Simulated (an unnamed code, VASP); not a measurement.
# Cross-check of Pt between VASP and the unnamed code

Aim: how closely do two programs agree when they are given the same cell, functional and k mesh? The structure shown is the end of the unnamed-code relaxation below.

Method: plane waves, with VASP 6.6.1 beside it; PBEsol, in the unnamed code.

## (1) Set-up

It takes space group I4/mmm (No. 139, tetragonal). Conventional cell: a = 2.782 Å, b = 2.782 Å, c = 3.879 Å, α = 90.00°, β = 90.00°, γ = 90.00°. Pt has 12 Pt at 2.76 to 2.78 Å nearest.

## (2) the unnamed code: relaxation, PBEsol

The unnamed code runs on its PAW soft_1 files.

This run makes the geometry at which the two programs are then compared.

input.yaml

```yaml
crystal:
  lattice:
    - [2.777315975, 0.0, 0.0]
    - [0.0, 2.777315975, 0.0]
    - [0.0, 0.0, 3.87874377]
  atoms:
    - { symbol: Pt, position: [0.0, 0.0, 0.0] }
    - { symbol: Pt, position: [0.5, 0.5, 0.5] }
kpoints:
  mp_grid: { grid: [16, 16, 11] }
scf:
  occupations: { method: fermi_dirac, width: 0.05 }
hamiltonian:
  xc: pbesol
  pseudopotentials: { kind: paw, paw: { folder: soft_1 }, xc_functional: pbe }
basis:
  ecutwfc: 600
output:
  forces: true
  stress: true
relax:
  f_tol: 0.005
  max_steps: 70
  cell: { stress_tol: 0.02, p_target: 0, fix: [c, alpha, beta, gamma] }
```

On the command line:

```console
> dft run input.yaml --threads 4 --pin off --max-ram 10240MiB --backend cpu --events-out ev --progress --plain --runs-dir out
```

Numbers of over 12 decimals in the logs are rounded to 6 here.

Log:

```text
Engine: dft, x86_64-unknown-linux-gnu
Pseudopotentials: kind: paw
Pseudopotential: Pt, paw, valence charge 18, recommended cutoff 420 eV (normal), soft_1/Pt.paw
Functional definition: PBEsol
  exchange = pbesol_x
  correlation = pbesol_c
Crystal: 2 atoms, lattice volume = 29.919 Å³
Basis set: ecut = 600 eV, 1015 PW (Γ), exchange–correlation on 48×48×64 points (8 copies of the dense FFT grid, shifted against one another)
Bands: 22, of which v1, the nominal top of the filled ones, is band 18 counted from 1 (17 counted from 0)
Symmetry: 32 space group operations
Space group: I4/mmm (ITA 139), of the structure as read, at distance tolerance 3.1e-5 Å
k-points: 270 of 2816
Non-local potential: Pt, projectors of the file, l = 0: 3, l = 1: 2, l = 2: 2, l = 3: 1
PAW form: soft (Blöchl's): semilocal exchange-correlation on the pseudo side does not see the compensation charge
PAW frozen core: Pt, regenerated for the run's functional, and the local potential with it (the file was generated under x = pbe(κ = 0.804, μ = 0.219515), c = pbe(β = 0.066725))
PAW one-centre angular grid: Pt, 590 points (default); XC on 64 Gauss nodes
Initial density: superposition of atomic densities (chi_scale 0.1, normalization cell)
Initial wavefunctions: pseudopotential atomic-orbital guess
Functional: x = pbesol(κ = 0.804, μ = 0.123457), c = pbesol(β = 0.046)
SCF iter   1: F=—  HF=-24771.610243 eV  |F-HF|=—  |Δ(HF+E_count)|=         —  Δρ=9.31e-2  dr2=2.45e0  ethr=3.10e-3  ⟨swp⟩=4.6  Hψ=22801  notcnv=0
preconditioner: auto → Kerker (q_TF=auto, 2.814 Å⁻¹)  [metal: Δε(μ)=0.001 eV  Ē_g=9.348 eV  σ=0.050 eV  W_gap=0.01  n_scr=14 (ndim 8)  ℏωp=30.4 eV  f_vac=0.000  D(μ)=3.73/eV (n_scr^D=48)]
SCF iter   2: F=—  HF=-24770.991805 eV  |F-HF|=—  |Δ(HF+E_count)|=   6.18e-1  Δρ=4.84e-2  dr2=6.49e-1  ethr=3.10e-3  ⟨swp⟩=2.6  Hψ=11174  notcnv=0
SCF iter   3: F=—  HF=-24770.787168 eV  |F-HF|=—  |Δ(HF+E_count)|=   2.05e-1  Δρ=6.74e-3  dr2=6.74e-3  ethr=1.80e-3  ⟨swp⟩=2.0  Hψ=9586  notcnv=0
SCF iter   4: F=—  HF=-24770.787046 eV  |F-HF|=—  |Δ(HF+E_count)|=   1.22e-4  Δρ=9.23e-4  dr2=2.19e-4  ethr=1.87e-5  ⟨swp⟩=1.1  Hψ=8122  notcnv=0
SCF iter   5: F=—  HF=-24770.787056 eV  |F-HF|=—  |Δ(HF+E_count)|=   9.66e-6  Δρ=2.44e-4  dr2=1.21e-5  ethr=6.08e-7  ⟨swp⟩=2.3  Hψ=8805  notcnv=0
SCF iter   6: F=—  HF=-24770.787052 eV  |F-HF|=—  |Δ(HF+E_count)|=   3.76e-6  Δρ=4.14e-5  dr2=3.42e-7  ethr=3.36e-8  ⟨swp⟩=1.0  Hψ=5970  notcnv=0
SCF iter   7: F=-24770.787052 eV  HF=-24770.787052 eV  |F-HF|=3.71e-10  |Δ(HF+E_count)|=   1.60e-9  Δρ=6.43e-6  dr2=6.78e-9  ethr=2.78e-10  ⟨swp⟩=4.0  Hψ=19511  notcnv=0
SCF 1 converged in 7 iterations: F = -24770.787052 eV  dr2 = 6.78e-9
  greatest PAW one-centre occupation: 1.000 electrons in one spin orbital (limit 2), on the Pt atom at site 1 (counted from 0), in its partial waves of l = 0
relax step   1: F+E_penalty+E_count = -24770.78705211 eV  Δ(F+E_penalty+E_count) = +0.000e0 eV  max|allowed force component| = 1.262e-29 eV/Å  Δτ_max = 0.0000 Å  P = +1.503 GPa  Ω = 29.919 Å³  fix = [c, alpha, beta, gamma]  reactions: c +2.368 GPa  (7 SCF iters, dr2 threshold 1.00e-7 eV, accepted)
[...]
relax step   2: F+E_penalty+E_count = -24770.78661194 eV  Δ(F+E_penalty+E_count) = +4.402e-4 eV  max|allowed force component| = 1.233e-31 eV/Å  Δτ_max = 0.0000 Å  P = -1.013 GPa  Ω = 30.183 Å³  energy of the carried Pulay correction = -1.903e-5 eV  fix = [c, alpha, beta, gamma]  (6 SCF iters, dr2 threshold 2.00e-7 eV, rejected (line search))
[...]
relax step   3: F+E_penalty+E_count = -24770.78739577 eV  Δ(F+E_penalty+E_count) = -3.437e-4 eV  max|allowed force component| = 1.735e-29 eV/Å  Δτ_max = 0.0000 Å  P = +0.465 GPa  Ω = 30.026 Å³  energy of the carried Pulay correction = -7.746e-6 eV  fix = [c, alpha, beta, gamma]  reactions: c +1.422 GPa  (7 SCF iters, accepted)
[...]
relax step   4: F+E_penalty+E_count = -24770.78740369 eV  Δ(F+E_penalty+E_count) = -7.928e-6 eV  max|allowed force component| = 3.155e-30 eV/Å  Δτ_max = 0.0000 Å  P = +0.465 GPa  Ω = 30.026 Å³  fix = [c, alpha, beta, gamma]  reactions: c +1.422 GPa  stress off target by 1.43e-2 GPa on what of the cell is left free  SCF on the basis re-selected at this cell (its energy is not comparable with the rows above)  (7 SCF iters)
basis re-selected at this cell: Δ(F+E_penalty+E_count) = -7.928e-6 eV, ΔP = -0.000 GPa vs the last step (what re-selecting the basis moved, of the pressure what is left beyond the Pulay correction that the steps carried, after the strain that the cell walked since its last selection, with what the two solves' SCF thresholds leave and, on support functions, any second-order correction that the steps lacked; it is no m [...]
SCF converged after 7 iterations
Free energy (F): -24770.787404 eV
Harris-Foulkes:  -24770.787404 eV  (|F-HF|=0.00e0)
Internal energy: -24770.754762 eV  (E = F + TS)
E sigma→0 (E₀):  -24770.771083 eV
Entropy (-TS):   -0.032642 eV (-16.321 meV/atom)
Fermi energy:    23.353798 eV
--- Per-component energies (eV) ---
  E_band       = -259.817439
  E_kinetic    = 1194.065328
  E_local      = -2840.444912  (includes V_loc(G=0)·N_el)
  E_nonlocal   = 414.173434
  E_hartree    = 1077.251699
  E_xc         = -462.349115
  E_vxc        = -542.238623  (∫ρ·V_xc dr)
  E_paw        = -18691.661789  (= ΣΔE_a)
  E_vpaw       = -639.876567  (= ΣTr[D̂ρ^β])
  E_aug_tail   = 0.000503  (compensation charges beyond the density's cutoff)
  E_ewald      = -5462.363972
  E_core_change = 0.574062  (= ΣΔE_core)
  E_smearing   = -0.032642  (= −TS)
  E_closure    = 0.000000  (closes the sum)
  Σ components = -24770.787404   (vs F -24770.787404, Δ=0.00e0)
--- Forces (eV/Å), atoms counted from 1 ---
  atom   1  Pt     0.00000000    -0.00000000    -0.00000000
  atom   2  Pt     0.00000000     0.00000000    -0.00000000
  max |Σ_I F_I| component: 2.21e-29 eV/Å
--- Stress (GPa, compression-positive) ---
       -0.014272      -0.000000       0.000000
       -0.000000      -0.014272       0.000000
        0.000000       0.000000       1.422113
  P = ⅓ Tr σ = 0.4645 GPa (4.645 kbar)
--- Relaxed structure (3 steps of the walk, 2 accepted, 1 SCFs on fresh bases) ---
  F+E_penalty+E_count = -24770.78740369 eV   max|allowed force component| = 3.155e-30 eV/Å   (the final SCF, on the basis selected at the relaxed cell)
  cell:  # Å, volume = 30.0257 Å³
    - [2.782283, 0, 0]
    - [0, 2.782283, 0]
    - [0, 0, 3.87874377]
  atoms:
    - { symbol: Pt, position: [0.0, 0.0, 0.0] }
    - { symbol: Pt, position: [0.5, 0.5, 0.500000] }
```

Wall time 7.3 s (4 threads of Intel Xeon Platinum 8488C (Sapphire Rapids), shared host); peak memory 0.57 GiB.

The column dr2 measures how far the density is from self-consistency, as an energy; F and HF (Harris–Foulkes) agree once it is small.

## (3) VASP: single point, PBEsol, pair 1

The same cell, functional, mesh and smearing now go to VASP, with its own data sets.

Lines of VASP's logs that name or quote its potential files are left out.

INCAR

```
SYSTEM = Pt
PREC = Accurate
ENCUT = 500
EDIFF = 1E-06
NELM = 120
ISMEAR = -1
SIGMA = 0.05
LREAL = .FALSE.
ALGO = Normal
GGA = PS
NBANDS = 16
LASPH = .TRUE.
LORBIT = 11
LWAVE = .FALSE.
LCHARG = .FALSE.
ISIF = 2
GGA_COMPAT = .FALSE.
KPAR = 2
```

POSCAR

```
Pt
1.0
    2.7822826575      0.0000000000      0.0000000000
    0.0000000000      2.7822826575      0.0000000000
    0.0000000000      0.0000000000      3.8787437700
Pt
2
Direct
    0.0000000000      0.0000000000      0.0000000000
    0.5000000000      0.5000000000      0.5000000000
```

KPOINTS

```
Automatic mesh
0
Gamma
16 16 11
0 0 0
```

Potentials, in the order of the species: Pt (PBE family, release 64).

On the command line:

```console
> mpirun -np 2 vasp_std
```

Log:

```text
[banner, memory and clock lines left out]
running    2 mpi-ranks, on    1 nodes
 distrk:  each k-point on    1 cores,    2 groups
 distr:  one band on    1 cores,    1 groups

 POSCAR found type information on POSCAR Pt
 POSCAR found :  1 types and       2 ions
|                                                                             |
|               ----> ADVICE to this user running VASP <----                  |
|                                                                             |
|     You enforced a specific xc type in the INCAR file but a different       |
|     [... a line on the potential file left out ...]
|     I HOPE YOU KNOW WHAT YOU ARE DOING!                                     |
|                                                                             |

 LDA part: xc-table for (Slater+PW92), standard interpolation
 POSCAR, INCAR and KPOINTS ok, starting setup
 FFT: planning ... GRIDC
 FFT: planning ... GRID_SOFT
 FFT: planning ... GRID
 WAVECAR not read
 entering main loop
       N       E                     dE             d eps       ncg     rms          rms(c)
DAV:   1     0.977835835480E+02    0.97784E+02   -0.10161E+04  9024   0.115E+03
DAV:   2    -0.134043231894E+02   -0.11119E+03   -0.10590E+03  9904   0.251E+02
DAV:   3    -0.148415064118E+02   -0.14372E+01   -0.14278E+01 10944   0.297E+01
DAV:   4    -0.148483796053E+02   -0.68732E-02   -0.68728E-02 10680   0.213E+00
DAV:   5    -0.148484506471E+02   -0.71042E-04   -0.71041E-04 11160   0.218E-01    0.191E+01
DAV:   6    -0.140402219692E+02    0.80823E+00   -0.13278E+00 10040   0.105E+01    0.972E+00
DAV:   7    -0.139497003094E+02    0.90522E-01   -0.25565E-01 10936   0.451E+00    0.319E+00
DAV:   8    -0.139413043786E+02    0.83959E-02   -0.24493E-02 10128   0.136E+00    0.999E-01
DAV:   9    -0.139406402980E+02    0.66408E-03   -0.56981E-04 10808   0.214E-01    0.201E-02
DAV:  10    -0.139406498491E+02   -0.95511E-05   -0.64552E-06 11024   0.171E-02    0.608E-03
DAV:  11    -0.139406512648E+02   -0.14157E-05   -0.33262E-07  6808   0.479E-03    0.303E-03
DAV:  12    -0.139406513311E+02   -0.66329E-07   -0.23379E-08  5712   0.126E-03
   1 F= -.13940651E+02 E0= -.13924299E+02  d E =-.327056E-01
```

Hardware: 2 MPI ranks of Intel Xeon 6975P-C (Granite Rapids), shared host.

OUTCAR, selected parts (step 3):

```text
ion  position               nearest neighbor table
   1  0.000  0.000  0.000-   2 2.76   2 2.76   2 2.76   2 2.76   2 2.76   2 2.76   2 2.76   2 2.76

  LATTYP: Found a simple tetragonal cell.
 ALAT       =     2.7822826575
 C/A-ratio  =     1.3940868874

 Subroutine GETGRP returns: Found 16 space group operations
 (whereof 16 operations were pure point group operations)

The static configuration has the point symmetry D_4h.

 Found    270 irreducible k-points:

   k-points           NKPTS =    270   k-points in BZ     NKDIM =    270   number of bands    NBANDS=     16

   dimension x,y,z NGX =    20 NGY =   20 NGZ =   28
   dimension x,y,z NGXF=    40 NGYF=   40 NGZF=   56

   ENCUT  =  500.0 eV  36.75 Ry    6.06 a.u.   5.07  5.07  7.07*2*pi/ulx,y,z

   NELECT =      20.0000    total number of electrons

 k-points in reciprocal lattice and weights: Automatic mesh
   0.00000000  0.00000000  0.00000000       0.000
   0.06250000  0.00000000  0.00000000       0.001
   0.12500000  0.00000000  0.00000000       0.001
   0.18750000  0.00000000  0.00000000       0.001
   0.25000000  0.00000000  0.00000000       0.001
   0.31250000  0.00000000  0.00000000       0.001
   0.37500000  0.00000000  0.00000000       0.001
   0.43750000  0.00000000  0.00000000       0.001
   0.50000000  0.00000000  0.00000000       0.001
[...]
0.50000000  0.43750000  0.45454545       0.003
   0.50000000  0.50000000  0.45454545       0.001

 average (electrostatic) potential at core
       1 -62.7532       2 -62.7532

 E-fermi :  11.1709

 k-point     1 :       0.0000    0.0000    0.0000
  band No.  band energies     occupation
    ...
      5       7.2949      2.00000
      6       7.4629      2.00000
      7       9.4435      2.00000
      8       9.6434      2.00000
      9      11.1935      0.77758
     10      11.6875      0.00007
     11      11.6875      0.00007
     12      13.0716      0.00000
     13      20.3120      0.00000
     14      22.3591      0.00000
    ...

 k-point     2 :       0.0625    0.0000    0.0000
  band No.  band energies     occupation
    ...
      6       7.5143      2.00000
      7       9.3940      2.00000
      8       9.6425      2.00000
      9      11.0234      1.90053
     10      11.0753      1.74237
     11      11.6417      0.00016
     12      13.8368      0.00000
     13      19.9773      0.00000
     14      22.2919      0.00000
     15      22.6019      0.00000
    ...

 k-point     3 :       0.1250    0.0000    0.0000
  band No.  band energies     occupation
    ...
      6       7.6501      2.00000
      7       9.2573      2.00000
      8       9.6567      2.00000
      9      10.0471      2.00000
     10      10.7563      1.99950
     11      11.5062      0.00245
     12      15.1155      0.00000
     13      19.1131      0.00000
     14      22.1056      0.00000
     15      23.2934      0.00000
    ...

  Total       -0.0680390     -0.0680390      0.1998803      0.0000000      0.0000000      0.0000000
  in kB       -3.6305729     -3.6305729     10.6656397      0.0000000      0.0000000      0.0000000
  external PRESSURE =       1.1348313 kB  Pullay stress =       0.0000000 kB

  energy-cutoff  :      500.00
  volume of cell :       30.03
      direct lattice vectors                 reciprocal lattice vectors
     2.782282658  0.000000000  0.000000000     0.359417113  0.000000000  0.000000000
     0.000000000  2.782282658  0.000000000     0.000000000  0.359417113  0.000000000
     0.000000000  0.000000000  3.878743770     0.000000000  0.000000000  0.257815432

 POSITION                                       TOTAL-FORCE (eV/Angst)
 -----------------------------------------------------------------------------------
      0.00000      0.00000      0.00000         0.000000      0.000000     -0.000000
      1.39114      1.39114      1.93937        -0.000000     -0.000000      0.000000
 -----------------------------------------------------------------------------------
    total drift:                               -0.000000      0.000000      0.000000

  FREE ENERGIE OF THE ION-ELECTRON SYSTEM (eV)
  ---------------------------------------------------
  free  energy   TOTEN  =       -13.9406513311 eV

  energy  without entropy=      -13.9079457793  energy(sigma->0) =      -13.92429856

 total charge
# of ion       s       p       d       tot
------------------------------------------
    1        0.636   0.621   8.038   9.295
    2        0.636   0.621   8.038   9.295
--------------------------------------------------
tot          1.272   1.243  16.075  18.590

[... 3 further parts left out ...]
```

The run ends at a pressure of 0.11 GPa.

## (4) Side by side

Known differences besides the potentials themselves: the data sets hold 36 valence electrons in the unnamed code (on its PAW soft_1 files) and 20 in VASP; the cutoff is 600 eV in the unnamed code and 500 eV in VASP; the unnamed code makes its cores anew for this functional, VASP keeps those of its PBE data sets; the unnamed code's pressure holds a Pulay correction, VASP's none. Total energies have different zeros and are not compared.

Both answers:

| quantity | unnamed code | VASP | difference |
| --- | --- | --- | --- |
| pressure (GPa) | 0.46 | 0.11 | +0.35 |

## (5) the unnamed code: relaxation, PBEsol

This run makes the geometry at which the two programs are then compared. The cell compared in this pair holds 30.13 Å³, against 30.03 Å³ for the pair before.

The structure compared here is the end of the unnamed-code relaxation.

Changes to input.yaml since step 2:

```diff
@@ -2,5 +2,5 @@
   lattice:
-    - [2.777315975, 0.0, 0.0]
-    - [0.0, 2.777315975, 0.0]
-    - [0.0, 0.0, 3.87874377]
+    - [2.763464025, 0.0, 0.0]
+    - [0.0, 2.763464025, 0.0]
+    - [0.0, 0.0, 3.95710223]
   atoms:
```

On the command line:

```console
> dft run input.yaml --threads 4 --pin off --max-ram 10240MiB --backend cpu --events-out ev --progress --plain --runs-dir out
```

Log:

```text
[...]
Crystal: 2 atoms, lattice volume = 30.219 Å³
Basis set: ecut = 600 eV, 1023 PW (Γ), exchange–correlation on 48×48×64 points (8 copies of the dense FFT grid, shifted against one another)
Bands: 22, of which v1, the nominal top of the filled ones, is band 18 counted from 1 (17 counted from 0)
Symmetry: 32 space group operations
[...]
k-points: 270 of 2816
[...]
-0.000000      -0.012199      -0.000000
       -0.000000      -0.000000      -1.595633
  P = ⅓ Tr σ = -0.5400 GPa (-5.400 kbar)
--- Relaxed structure (3 steps of the walk, 2 accepted, 1 SCFs on fresh bases) ---
[...]
cell:  # Å, volume = 30.1289 Å³
    - [2.759326, 0.0, 0.0]
    - [0.0, 2.759326, 0.0]
    - [0.0, 0.0, 3.95710223]
  atoms:
    - { symbol: Pt, position: [0.0, 0.0, 0.0] }
    - { symbol: Pt, position: [0.500000, 0.500000, 0.5] }
[key lines of the parts left out:]
SCF converged after 7 iterations
Free energy (F): -24770.787382 eV
Fermi energy:    23.245570 eV
```

Wall time 7.5 s (4 threads of Intel Xeon Platinum 8488C (Sapphire Rapids), shared host); peak memory 0.6 GiB.

## (6) VASP: single point, PBEsol, pair 2

The same cell, functional, mesh and smearing now go to VASP, with its own data sets.

INCAR is that of step 3.

POSCAR

```
Pt
1.0
    2.7593256502      0.0000000000      0.0000000000
    0.0000000000      2.7593256502      0.0000000000
    0.0000000000      0.0000000000      3.9571022300
Pt
2
Direct
    0.0000000000      0.0000000000      0.0000000000
    0.5000000000      0.5000000000      0.5000000000
```

KPOINTS is that of step 3.

On the command line:

```console
> mpirun -np 2 vasp_std
```

Log:

```text
[banner, memory and clock lines left out]
running    2 mpi-ranks, on    1 nodes
[...]
[... a notice as in an earlier step ...]

 LDA part: xc-table for (Slater+PW92), standard interpolation
 POSCAR, INCAR and KPOINTS ok, starting setup
[...]
entering main loop
       N       E                     dE             d eps       ncg     rms          rms(c)
DAV:   1     0.966700046888E+02    0.96670E+02   -0.10129E+04  8976   0.115E+03
DAV:   2    -0.134160378725E+02   -0.11009E+03   -0.10499E+03  9824   0.249E+02
DAV:   3    -0.148423613242E+02   -0.14263E+01   -0.14175E+01 10928   0.296E+01
DAV:   4    -0.148494608647E+02   -0.70995E-02   -0.70992E-02 10768   0.215E+00
[...]
DAV:  10    -0.139404709186E+02   -0.95327E-05   -0.52254E-06 10944   0.158E-02    0.575E-03
DAV:  11    -0.139404722247E+02   -0.13061E-05   -0.30297E-07  6776   0.449E-03    0.252E-03
DAV:  12    -0.139404722766E+02   -0.51873E-07   -0.21172E-08  5632   0.118E-03
   1 F= -.13940472E+02 E0= -.13924346E+02  d E =-.322523E-01
```

(Part 1 of 2 ends here.)

[Lines on the potential files, build, host, timing and source positions are cut from VASP's logs without a mark.]

[Logs are printed without paths, hosts, clocks, repeated set-up lines and the standing remarks that a program may print on its own settings, such as how far it seeks lower states.]

[Hosts, paths, dates, database ids (printed as entryN), source tags and the programs' standing remarks are cut or masked in the printed files.]

[VASP runs that did not converge can be left out without a line of their own.]
